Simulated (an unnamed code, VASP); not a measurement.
## Mo5N (N/Mo(100)): VASP beside the unnamed code

One calculation is typed for both programs; each brings its own data sets. How far apart do they land? Of the first pair: The structure shown is the start of the unnamed-code relaxation below; VASP solves that cell, so the two are compared at the walk's first step.

Calculated with the unnamed code; plane waves, with VASP 6.6.1 beside it; PBEsol and PBE.

## Step 1: Set-up

The cell holds 6 atoms: 5 Mo and 1 N. Its edges and angles: a = 3.150 Å, b = 3.150 Å, c = 24.553 Å, α = 90.0°, β = 90.0°, γ = 90.0°. Vacuum lies along c.

## Step 2: unnamed code: relaxation, PBEsol

The unnamed code runs on its default PAW (the set named soft_2) files.

The two programs are compared at the cell with which this relaxation starts, whose forces are those of its first step.

input.yaml reads:

```yaml
crystal:
  lattice:
    - [3.15, 0.0, 0.0]
    - [0.0, 3.15, 0.0]
    - [0.0, 0.0, 24.5534437742]
  atoms:
    - { symbol: Mo, position: [0.0, 0.0, 0.3665473602] }
    - { symbol: Mo, position: [0.5, 0.5, 0.4306931483] }
    - { symbol: Mo, position: [0.0, 0.0, 0.4921301245] }
    - { symbol: Mo, position: [0.5, 0.5, 0.5582348982] }
    - { symbol: Mo, position: [0.0, 0.0, 0.6130888975] }
    - { symbol: "N", position: [0.5, 0.5, 0.6334526398] }
kpoints:
  mp_grid: { grid: [10, 10, 1] }
hamiltonian:
  xc: pbesol
scf:
  occupations: { method: fermi_dirac, width: 0.1 }
  convergence: { dr2_threshold: 1.0e-08 }
efield:
  axis: 3
  dipole_correction: true
  ramp_position: 0.97
  ramp_width: 0.06
relax:
  f_tol: 0.02
  max_steps: 60
  constraints: [{ sites: [0, 1] }]
output:
  bader: true
  write_potential: true
  write_density: true
  volumetric_format: npy
```

Started as:

```sh
$ dft run input.yaml --threads 4 --pin off --max-ram 12288MiB --backend cpu --events-out ev --progress --plain --runs-dir out
```

Numbers of over 12 decimals in the logs are rounded to 6 here.

What it wrote:

```text
Engine: dft, aarch64-unknown-linux-gnu
Pseudopotentials: kind: paw
Pseudopotential: Mo, paw, valence charge 14, recommended cutoff 420 eV (normal), Mo.paw
Pseudopotential: N, paw, valence charge 5, recommended cutoff 420 eV (normal), N.paw
Functional definition: PBEsol
  exchange = pbesol_x
  correlation = pbesol_c
Crystal: 6 atoms, lattice volume = 243.632 Å³
Basis set: ecut = 420 eV, 4787 PW (Γ), exchange–correlation on 48×48×360 points (8 copies of the dense FFT grid, shifted against one another)
Bands: 45, of which v1, the nominal top of the filled ones, is band 38 counted from 1 (37 counted from 0)
Symmetry: 8 space group operations
Space group: P4mm (ITA 99), of the structure as read, at distance tolerance 6.2e-5 Å
k-points: 21 of 100
Non-local potential: Mo, projectors of the file, l = 0: 3, l = 1: 2, l = 2: 2, l = 3: 1
Non-local potential: N, projectors of the file, l = 0: 2, l = 1: 2, l = 2: 1
PAW form: soft (Blöchl's): semilocal exchange-correlation on the pseudo side does not see the compensation charge
PAW frozen core: Mo, regenerated for the run's functional, and the local potential with it (the file was generated under x = pbe(κ = 0.804, μ = 0.219515), c = pbe(β = 0.066725))
PAW frozen core: N, regenerated for the run's functional, and the local potential with it (the file was generated under x = pbe(κ = 0.804, μ = 0.219515), c = pbe(β = 0.066725))
PAW one-centre angular grid: Mo, 590 points (default); XC on 64 Gauss nodes
PAW one-centre angular grid: N, 110 points (default); XC on 64 Gauss nodes
Initial density: superposition of atomic densities (neutral atoms: chi_scale 0, normalization atom), corrected by the library's trained network
Initial wavefunctions: pseudopotential atomic-orbital guess
Functional: x = pbesol(κ = 0.804, μ = 0.123457), c = pbesol(β = 0.046)
SCF iter   1: F=—  HF=-24862.229608 eV  |F-HF|=—  |Δ(HF+E_count)|=         —  Δρ=1.13e-2  dr2=4.62e0  ethr=1.77e-3  p=-0.032 e·Å  D=-2.40e-2 V/Å  ΔV_dip=0.59 eV  dr2_dipole=1.82e0  V_vac-E_F(+/−)=4.56/3.98 eV  ⟨swp⟩=8.9  Hψ=4797  notcnv=0
efield: sawtooth ramp at fractional position 0.9700 (set: `efield.ramp_position`, or a place that a band, a saddle search or an elastic batch's reference lends), width 0.0600; the density the first Hamiltonian is built on has a dipole p = -0.032 e·Å; the dipole correction subtracts the counter field D = -2.40e-2 V/Å, which shifts the + side's vacuum level by +0.59 eV against the − side's; the planar-averaged density in the ramp window peaks in size at 2.3e-5 e/Å³
preconditioner: auto → LDOS  [metal: Δε(μ)=0.042 eV  Ē_g=4.875 eV  σ=0.100 eV  W_gap=0.11  n_scr=44 (ndim 8)  ℏωp=14.1 eV  f_vac=0.597  D(μ)=5.23/eV (n_scr^D=14)  β→1.0]
SCF iter   2: F=—  HF=-24862.169731 eV  |F-HF|=—  |Δ(HF+E_count)|=   5.99e-2  Δρ=3.26e-3  dr2=2.15e-1  ethr=1.77e-3  p=-0.019 e·Å  D=-1.39e-2 V/Å  ΔV_dip=0.34 eV  dr2_dipole=7.88e-2  V_vac-E_F(+/−)=4.41/4.07 eV  ⟨swp⟩=1.9  Hψ=1152  notcnv=0
SCF iter   3: F=—  HF=-24862.167805 eV  |F-HF|=—  |Δ(HF+E_count)|=   1.93e-3  Δρ=4.78e-4  dr2=3.02e-3  ethr=2.86e-4  p=-0.022 e·Å  D=-1.64e-2 V/Å  ΔV_dip=0.40 eV  dr2_dipole=1.20e-3  V_vac-E_F(+/−)=4.46/4.06 eV  ⟨swp⟩=1.1  Hψ=948  notcnv=0
SCF iter   4: F=—  HF=-24862.168067 eV  |F-HF|=—  |Δ(HF+E_count)|=   2.62e-4  Δρ=2.56e-4  dr2=5.17e-4  ethr=4.02e-6  p=-0.021 e·Å  D=-1.58e-2 V/Å  ΔV_dip=0.39 eV  dr2_dipole=1.08e-4  V_vac-E_F(+/−)=4.45/4.07 eV  ⟨swp⟩=2.2  Hψ=1334  notcnv=0
SCF iter   5: F=—  HF=-24862.168053 eV  |F-HF|=—  |Δ(HF+E_count)|=   1.40e-5  Δρ=1.19e-4  dr2=8.65e-5  ethr=6.90e-7  p=-0.021 e·Å  D=-1.56e-2 V/Å  ΔV_dip=0.38 eV  dr2_dipole=5.67e-6  V_vac-E_F(+/−)=4.45/4.07 eV  ⟨swp⟩=2.1  Hψ=1246  notcnv=0
SCF iter   6: F=—  HF=-24862.168084 eV  |F-HF|=—  |Δ(HF+E_count)|=   3.08e-5  Δρ=4.84e-5  dr2=1.28e-5  ethr=1.15e-7  p=-0.021 e·Å  D=-1.54e-2 V/Å  ΔV_dip=0.38 eV  dr2_dipole=2.92e-7  V_vac-E_F(+/−)=4.45/4.07 eV  ⟨swp⟩=2.6  Hψ=1358  notcnv=0
SCF iter   7: F=—  HF=-24862.168080 eV  |F-HF|=—  |Δ(HF+E_count)|=   3.55e-6  Δρ=1.16e-5  dr2=1.14e-6  ethr=1.71e-8  p=-0.021 e·Å  D=-1.53e-2 V/Å  ΔV_dip=0.38 eV  dr2_dipole=3.47e-8  V_vac-E_F(+/−)=4.45/4.07 eV  ⟨swp⟩=2.5  Hψ=1309  notcnv=0
SCF iter   8: F=—  HF=-24862.168173 eV  |F-HF|=—  |Δ(HF+E_count)|=   9.34e-5  Δρ=5.08e-6  dr2=1.60e-7  ethr=1.52e-9  p=-0.021 e·Å  D=-1.53e-2 V/Å  ΔV_dip=0.37 eV  dr2_dipole=1.54e-8  V_vac-E_F(+/−)=4.45/4.08 eV  ⟨swp⟩=2.2  Hψ=1507  notcnv=0
SCF iter   9: F=—  HF=-24862.168173 eV  |F-HF|=—  |Δ(HF+E_count)|=   6.61e-8  Δρ=1.78e-6  dr2=2.31e-8  ethr=2.13e-10  p=-0.020 e·Å  D=-1.52e-2 V/Å  ΔV_dip=0.37 eV  dr2_dipole=1.68e-9  V_vac-E_F(+/−)=4.45/4.08 eV  ⟨swp⟩=2.6  Hψ=1559  notcnv=0
[...]
efield: sawtooth ramp at fractional position 0.9700 (set: `efield.ramp_position`, or a place that a band, a saddle search or an elastic batch's reference lends), width 0.0600; the density the first Hamiltonian is built on has a dipole p = 0.015 e·Å; the dipole correction subtracts the counter field D = 1.10e-2 V/Å, which shifts the + side's vacuum level by -0.27 eV against the − side's; the planar-averaged density in the ramp window peaks in size at 2.2e-6 e/Å³
preconditioner: auto → LDOS  [metal: Δε(μ)=0.003 eV  Ē_g=4.812 eV  σ=0.100 eV  W_gap=0.01  n_scr=44 (ndim 8)  ℏωp=14.1 eV  f_vac=0.586  D(μ)=5.77/eV (n_scr^D=36)  β→1.0]
SCF iter   2: F=—  HF=-24863.284938 eV  |F-HF|=—  |Δ(HF+E_count)|=   7.14e-5  Δρ=1.67e-4  dr2=7.32e-5  ethr=2.93e-6  p=0.015 e·Å  D=1.10e-2 V/Å  ΔV_dip=-0.27 eV  dr2_dipole=4.04e-7  V_vac-E_F(+/−)=3.72/3.99 eV  ⟨swp⟩=1.7  Hψ=1134  notcnv=0
SCF iter   3: F=—  HF=-24863.284933 eV  |F-HF|=—  |Δ(HF+E_count)|=   5.49e-6  Δρ=7.64e-5  dr2=1.59e-5  ethr=9.76e-8  p=0.015 e·Å  D=1.10e-2 V/Å  ΔV_dip=-0.27 eV  dr2_dipole=5.28e-7  V_vac-E_F(+/−)=3.72/3.99 eV  ⟨swp⟩=3.0  Hψ=2015  notcnv=0
SCF iter   4: F=—  HF=-24863.284931 eV  |F-HF|=—  |Δ(HF+E_count)|=   1.17e-6  Δρ=9.54e-6  dr2=3.65e-7  ethr=2.12e-8  p=0.015 e·Å  D=1.09e-2 V/Å  ΔV_dip=-0.27 eV  dr2_dipole=2.85e-8  V_vac-E_F(+/−)=3.73/3.99 eV  ⟨swp⟩=2.0  Hψ=1538  notcnv=0
SCF iter   5: F=—  HF=-24863.285020 eV  |F-HF|=—  |Δ(HF+E_count)|=   8.83e-5  Δρ=4.53e-6  dr2=1.07e-7  ethr=4.86e-10  p=0.015 e·Å  D=1.09e-2 V/Å  ΔV_dip=-0.27 eV  dr2_dipole=1.95e-8  V_vac-E_F(+/−)=3.73/3.99 eV  ⟨swp⟩=3.3  Hψ=1892  notcnv=0
SCF iter   6: F=—  HF=-24863.285020 eV  |F-HF|=—  |Δ(HF+E_count)|=   7.40e-8  Δρ=2.71e-6  dr2=4.28e-8  ethr=1.43e-10  p=0.015 e·Å  D=1.09e-2 V/Å  ΔV_dip=-0.27 eV  dr2_dipole=4.64e-9  V_vac-E_F(+/−)=3.73/3.99 eV  ⟨swp⟩=2.0  Hψ=1247  notcnv=0
SCF iter   7: F=-24863.285020 eV  HF=-24863.285020 eV  |F-HF|=5.89e-9  |Δ(HF+E_count)|=   3.83e-8  Δρ=1.02e-6  dr2=8.71e-9  ethr=1.33e-11  p=0.015 e·Å  D=1.09e-2 V/Å  ΔV_dip=-0.27 eV  dr2_dipole=1.97e-9  V_vac-E_F(+/−)=3.73/3.99 eV  ⟨swp⟩=8.7  Hψ=7301  notcnv=0
SCF 5 converged in 7 iterations: F = -24863.285020 eV  dr2 = 8.71e-9
relax step   5: F+E_penalty+E_count = -24863.28501976 eV  Δ(F+E_penalty+E_count) = -3.346e-5 eV  max|allowed force component| = 3.553e-3 eV/Å  Δτ_max = 0.0046 Å  (7 SCF iters, accepted)
NSCF: frozen V_eff on 21 k-points
the band table was solved once a step of the walk had ended and its energy, with any forces and stress, was formed, with the checks that follow a solve (4205 applications of the Hamiltonian). They found nothing against the state; the energy, forces and stress were not computed again (output.eigenvalues in the input reference)
WARN: The output density's exchange-correlation potential varies sharply where the density is thin. Do not read a vacuum level from v_tot or v_xc, or from such a field of the output density. On a cell that repeats whose density bears no net charge and no dipole along the vacuum's axis use v_es (v_loc + v_h of the components); under efield.dipole_correction with no amplitude use v_es + v_field, which holds any externa [...]
SCF converged after 7 iterations
Free energy (F): -24863.285020 eV
Harris-Foulkes:  -24863.285020 eV  (|F-HF|=5.89e-9)
Internal energy: -24863.095823 eV  (E = F + TS)
E sigma→0 (E₀):  -24863.190421 eV
Entropy (-TS):   -0.189197 eV (-31.533 meV/atom)
Fermi energy:    4.583166 eV
Dipole field:    D = 0.010808 V/Å  (p = 0.014552 e·Å, saw-weighted, corrected)
Work function:   Φ+ = 3.7278 eV   Φ− = 3.9932 eV
Levels:          The Fermi level and band energies are counted from a zero that moves with the ramp; work functions are not
--- Per-component energies (eV) ---
  E_band       = -1450.050305
  E_kinetic    = 2324.259502
  E_local      = -97107.464298  (includes V_loc(G=0)·N_el)
  E_nonlocal   = 770.718325
  E_hartree    = 47258.240320
  E_xc         = -965.050027
  E_vxc        = -1209.735583  (∫ρ·V_xc dr)
  E_paw        = -15841.073035  (= ΣΔE_a)
  E_vpaw       = -744.243894  (= ΣTr[D̂ρ^β])
  E_aug_tail   = 0.000266  (compensation charges beyond the density's cutoff)
  E_efield     = 0.000079  (sawtooth field / dipole correction)
  E_vefield    = -0.084342  (∫n·V_field dr)
  E_ewald      = 38696.198450
  E_core_change = 1.074595  (= ΣΔE_core)
  E_smearing   = -0.189197  (= −TS)
  E_closure    = -0.000000  (closes the sum)
  Σ components = -24863.285020   (vs F -24863.285020, Δ=0.00e0)
--- Forces (eV/Å), atoms counted from 1 ---
  atom   1  Mo    -0.00000000     0.00000000     1.80943365
  atom   2  Mo     0.00000000     0.00000000    -1.81973589
  atom   3  Mo     0.00000000     0.00000000     0.00090274
  atom   4  Mo    -0.00000000     0.00000000     0.00355276
  atom   5  Mo    -0.00000000     0.00000000     0.00277691
  atom   6  N     -0.00000000     0.00000000     0.00307424
  max |Σ_I F_I| component: 4.41e-6 eV/Å
--- Band table (eV; the first three rows and the last of 21) ---
  k-point 0: bands = [... 34 lower, 3.5286, 3.5286, 3.6400, 4.1903, 4.4049, 4.4049, 4.4320, 4.5450, ... 3 higher]
  k-point 1: bands = [... 34 lower, 3.3078, 3.7466, 3.9692, 4.1626, 4.3370, 4.5171, 4.7851, 4.9019, ... 3 higher]
  k-point 2: bands = [... 34 lower, 3.3248, 3.6562, 3.8843, 4.2988, 4.5882, 4.8169, 4.9459, 5.4040, ... 3 higher]
  k-point 20: bands = [... 34 lower, 4.0690, 4.0690, 5.2772, 6.0291, 6.1244, 6.1357, 6.6281, 6.7550, ... 3 higher]
--- Relaxed structure (5 steps of the walk, 5 accepted, 0 SCFs on fresh bases) ---
  F+E_penalty+E_count = -24863.28501976 eV   max|allowed force component| = 3.553e-3 eV/Å
  atoms:
    - { symbol: Mo, position: [0.0, 0.0, 0.3665473602] }
    - { symbol: Mo, position: [0.500000, 0.500000, 0.4306931483] }
    - { symbol: Mo, position: [0, 0.0, 0.493699] }
    - { symbol: Mo, position: [0.500000, 0.500000, 0.555348] }
    - { symbol: Mo, position: [0, 0.0, 0.627500] }
    - { symbol: N, position: [0.500000, 0.500000, 0.637074] }
--- Bader charges: 6 sites ---
  site symbol  charge [e]  shift [e]
     0     Mo     -0.0793     0.0000
     1     Mo      0.0688     0.0000
     2     Mo      0.0328     0.0000
     3     Mo      0.3348     0.0007
     4     Mo      1.0568     0.0005
     5      N     -1.4139     0.0003
  estimated error of the sums over rays = 6.2e-4 e
```

Run time: 36 s. Hardware: 4 threads of Arm Neoverse V2, shared host; peak memory 0.62 GiB.

(Part 1 of 3 ends here.)

[Lines on the potential files, build, host, timing and source positions are cut from VASP's logs without a mark.]

[Logs are printed without paths, hosts, clocks, repeated set-up lines and the standing remarks that a program may print on its own settings, such as how far it seeks lower states.]

[Hosts, paths, dates, database ids (printed as entryN), source tags and the programs' standing remarks are cut or masked in the printed files.]

[VASP runs that did not converge can be left out without a line of their own.]
